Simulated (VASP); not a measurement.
Input:

```
CELL_PARAMETERS angstrom
      0.00000     2.29357     2.29357
      2.29357     0.00000     2.29357
      2.29357     2.29357     0.00000
ATOMIC_POSITIONS crystal
  Zr 0.00000 0.00000 0.00000
  N  0.50000 0.50000 0.50000
```

All values below come from r2SCAN meta-GGA, VASP's PBE PAW potentials (set 64) (plane waves; VASP). Run with 520 eV cut-off, 15×15×15 Γ-centred mesh, tetrahedra with Blöchl corrections, potentials Zr_sv N.

### Question
Predict the energy per atom (σ→0), band gap (over mesh and band path) with the smallest direct gap where there is one.

### Answer

```yaml
band gap (over mesh and band path): none (metal, semimetal or under 0.01 eV)
energy per atom (σ→0): -17.919 eV/atom
```

Total energies compare only between runs with the same potentials, cut-off and functional.

The compound is ZrN in the rock salt structure. It was relaxed first. The electron count is odd and the run is not spin-polarised, which forces a metal.
